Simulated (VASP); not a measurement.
# LaBi (F-43m) in VASP: a series of runs, part 2 of 2

VASP 6.6.1.

## 4. Single point, PBE

File INCAR:

```
SYSTEM = LaBi
  ALGO = Normal
  EDIFF = 1E-6
  ENCUT = 520
  GGA = PE
  ISIF = 2
  ISMEAR = 1
  LASPH = .TRUE.
  LCHARG = .FALSE.
  LREAL = .FALSE.
  LWAVE = .FALSE.
  NBANDS = 20
  NELM = 100
  PREC = Accurate
  SIGMA = 0.2
```

File KPOINTS:

```
k-points
0
G
  4 4 4
  0 0 0
```

File POSCAR:

```
LaBi
1.0
    0.0000000000      3.6940207657      3.6940207657
    3.6940207657      0.0000000000      3.6940207657
    3.6940207657      3.6940207657      0.0000000000
La Bi
1 1
Direct
    0.0000000000      0.0000000000      0.0000000000
    0.2500000000      0.2500000000      0.2500000000
```

Potentials or basis: VASP PAW PBE potentials, release 64 (La, Bi_d).

Launch:

```
> cat potpaw_PBE.64/La/POTCAR potpaw_PBE.64/Bi_d/POTCAR > POTCAR
> mpirun -np 1 vasp_std > vasp.out
```

OUTCAR:

```text
SYSTEM = LaBi
   EDIFF = 1E-6
   ENCUT = 520
   GGA = PE
   ISIF = 2
   ISMEAR = 1
   LASPH = .TRUE.
   LREAL = .FALSE.
   NELM = 100
   PREC = Accurate

 ion  position               nearest neighbor table
   1  0.000  0.000  0.000-   2 3.20   2 3.20   2 3.20   2 3.20
   2  0.250  0.250  0.250-   1 3.20   1 3.20   1 3.20   1 3.20

  LATTYP: Found a face centered cubic cell.
 ALAT       =     7.3880415314

  Lattice vectors:

 A1 = (   0.0000000000,   3.6940207657,   3.6940207657)
 A2 = (   3.6940207657,   0.0000000000,   3.6940207657)
 A3 = (   3.6940207657,   3.6940207657,   0.0000000000)

Analysis of symmetry for initial positions (statically):
=====================================================================
 Subroutine PRICEL returns:
 Original cell was already a primitive cell.

 Routine SETGRP: Setting up the symmetry group for a
 face centered cubic supercell.

 Subroutine GETGRP returns: Found 24 space group operations
 (whereof 24 operations were pure point group operations)
 out of a pool of 48 trial point group operations.

The static configuration has the point symmetry T_d .

Analysis of symmetry for dynamics (positions and initial velocities):
=====================================================================
 Subroutine PRICEL returns:
 Original cell was already a primitive cell.

 Routine SETGRP: Setting up the symmetry group for a
 face centered cubic supercell.

 Subroutine GETGRP returns: Found 24 space group operations
 (whereof 24 operations were pure point group operations)
 out of a pool of 48 trial point group operations.

The dynamic configuration has the point symmetry T_d .

 Subroutine INISYM returns: Found 24 space group operations
 (whereof 24 operations are pure point group operations),
 and found     1 'primitive' translations

[... 93 lines left out ...]
   EFERMI_NEDOS =   21; number of points for ismear=-14 and -15
   IALGO  =     38    algorithm
   IMIX   =      4    mixing-type and parameters
     AMIX     =   0.40;   BMIX     =  1.00
     AMIX_MAG =   1.60;   BMIX_MAG =  1.00
  volume/ion in A,a.u.               =      50.41       340.17
  Fermi-wavevector in a.u.,A,eV,Ry     =   1.042053  1.969195 14.774228  1.085875
  Thomas-Fermi vector in A             =   2.176701
   LORBIT       =      0    0 simple, 1 ext, 2 COOP (PROOUT), +10 PAW based schemes
   GGA     = PE    functional components
   LHFCALC =     F    Hartree Fock is set to
   AEXX    =    0.0000 exact exchange contribution
   IVDW    =     0    specifies the selected vdW correction
   LEPSILON=     F    determine dielectric tensor
   LRPA    =     F    only Hartree local field effects (RPA)
 non-spin polarized calculation
 Methfessel and Paxton  Order N= 1 SIGMA  =   0.20
  energy-cutoff  :      520.00
  volume of cell :      100.82
 maximum number of plane-waves:      2733
 NGX is ok and might be reduce to    40
   NGX = 19   NGY = 19   NGZ = 19

 number of electron      26.0000005 magnetization

 Free energy of the ion-electron system (eV)
  ---------------------------------------------------
  ext. energy  EPLUGINS =         0.00000000
  ---------------------------------------------------
  free energy    TOTEN  =        -9.83473226 eV

  energy without entropy =       -9.83733006  energy(sigma->0) =       -9.83559819

 E-fermi :   3.5792     XC(G=0):  -7.8152

 val. band max:        3.4221217042   @ k =  -0.2500   0.5000   0.2500
 cond. band min:       4.6574784761   @ k =  -0.2500   0.5000   0.2500
 fundamental gap:      1.2353567718
 Fermi energy:         3.5791722503

 k-point     1 :       0.0000    0.0000    0.0000
  band No.  band energies     occupation
      1     -29.3251      2.00000
      2     -17.5382      2.00000
      3     -17.5382      2.00000
      4     -17.5382      2.00000
      5     -17.4914      2.00000
      6     -17.4914      2.00000
[... 173 lines left out ...]
     19       5.4957     -0.00000
     20       5.5810     -0.00000

------------------------ aborting loop because EDIFF is reached ----------------------------------------

  FORCE on cell =-STRESS in cart. coord.  units (eV):
  Direction    XX          YY          ZZ          XY          YZ          ZX
  --------------------------------------------------------------------------------------
  -------------------------------------------------------------------------------------
  Total        0.1016852      0.1016852      0.1016852     -0.0000000     -0.0000000     -0.0000000
  in kB        1.6159968      1.6159968      1.6159968     -0.0000000     -0.0000000     -0.0000000
  external PRESSURE =       1.6159968 kB  Pullay stress =       0.0000000 kB

 VOLUME and BASIS-vectors are now :
 -----------------------------------------------------------------------------
  energy-cutoff  :      520.00
  volume of cell :      100.82
      direct lattice vectors                 reciprocal lattice vectors
     0.000000000  3.694020766  3.694020766    -0.135353868  0.135353868  0.135353868
     3.694020766  0.000000000  3.694020766     0.135353868 -0.135353868  0.135353868
     3.694020766  3.694020766  0.000000000     0.135353868  0.135353868 -0.135353868

 POSITION                                       TOTAL-FORCE (eV/Angst)
 -----------------------------------------------------------------------------------
      0.00000      0.00000      0.00000        -0.000000     -0.000000     -0.000000
      1.84701      1.84701      1.84701         0.000000      0.000000      0.000000
 -----------------------------------------------------------------------------------
    total drift:                                0.000000      0.000000      0.000000

  FREE ENERGIE OF THE ION-ELECTRON SYSTEM (eV)
  ---------------------------------------------------
  free  energy   TOTEN  =        -9.8347322570 eV

  energy  without entropy=       -9.8373300635  energy(sigma->0) =       -9.83559819
```

OSZICAR:

```text
N       E                     dE             d eps       ncg     rms          rms(c)
DAV:   1     0.277706255843E+03    0.27771E+03   -0.11027E+04   328   0.164E+03
DAV:   2     0.267049333159E+02   -0.25100E+03   -0.24099E+03   408   0.323E+02
DAV:   3    -0.802374457500E+01   -0.34729E+02   -0.34163E+02   388   0.167E+02
DAV:   4    -0.100306315736E+02   -0.20069E+01   -0.19982E+01   572   0.360E+01
DAV:   5    -0.101222237069E+02   -0.91592E-01   -0.91544E-01   496   0.620E+00    0.317E+00
DAV:   6    -0.987121045813E+01    0.25101E+00   -0.54863E-01   584   0.329E+00    0.183E+00
DAV:   7    -0.982440738746E+01    0.46803E-01   -0.37665E-01   596   0.338E+00    0.629E-01
DAV:   8    -0.983253203074E+01   -0.81246E-02   -0.28956E-02   612   0.149E+00    0.311E-01
DAV:   9    -0.983452502534E+01   -0.19930E-02   -0.66835E-03   484   0.749E-01    0.955E-02
DAV:  10    -0.983457181344E+01   -0.46788E-04   -0.16486E-03   596   0.282E-01    0.403E-02
DAV:  11    -0.983474216880E+01   -0.17036E-03   -0.62323E-04   512   0.163E-01    0.236E-02
DAV:  12    -0.983472424752E+01    0.17921E-04   -0.16050E-04   492   0.109E-01    0.977E-03
DAV:  13    -0.983473184286E+01   -0.75953E-05   -0.29642E-05   464   0.247E-02    0.207E-03
DAV:  14    -0.983473225695E+01   -0.41409E-06   -0.18993E-06   432   0.112E-02
   1 F= -.98347323E+01 E0= -.98355982E+01  d E =0.259781E-02
```

Run time: 18 s. Hardware: 1 thread of Intel Xeon Platinum 8488C (Sapphire Rapids), shared host; peak memory 0.24 GiB.

Results:

```yaml
Free_energy: -9.8347 eV
Pressure: 0.2 GPa
Band_gap_on_the_k_mesh: 1.24 eV, direct
```

Levels at points of the mesh, in eV from the valence-band top:
```tsv
k point	band 11	band 12	band 13	band 14	band 15	band 16
(0.00, 0.00, 0.00)	-0.89	-0.89	-0.89	1.28	2.01	2.01
(0.50, 0.00, 0.00)	-1.26	-0.59	-0.59	1.85	1.94	1.94
(0.50, 0.50, 0.00)	-1.69	-0.02	-0.02	1.28	1.94	1.98
```

Caveat: spin-orbit coupling is left out, which as a rule narrows the gap of such compounds by several tenths of an eV. A k mesh can miss the band edges.

## 5. The runs side by side

```csv
level,smearing,exchange at q = 0,grid for exact exchange (PRECFOCK),screening parameter,gap on the mesh (eV),pressure (GPa)
HSE06,gaussian 0.01 eV,truncated,Normal,0.2079 1/A,1.74,-0.2
PBE,gaussian 0.01 eV,-,-,-,1.24,0.2
PBE,methfessel-paxton 0.2 eV,-,-,-,1.24,0.2
```

Alike in all rows: task single point; potentials or basis VASP PAW PBE potentials, release 64 (La, Bi_d); no spin polarisation; cell as given; k mesh 4 × 4 × 4; cutoff (eV) 520.

On the cell as given the gap runs from 1.24 eV (PBE) to 1.74 eV (HSE06). The pressure there spans -0.2 GPa (HSE06) to 0.2 GPa (PBE); a positive pressure means that this level wants a larger cell, a negative one a smaller.

Caveats: spin-orbit coupling is left out, which as a rule narrows the gap of such compounds by several tenths of an eV; the PAW data sets were made with another functional, which shifts forces and pressure a little (some runs).

Absolute energies hang on the potentials; compare differences alone.
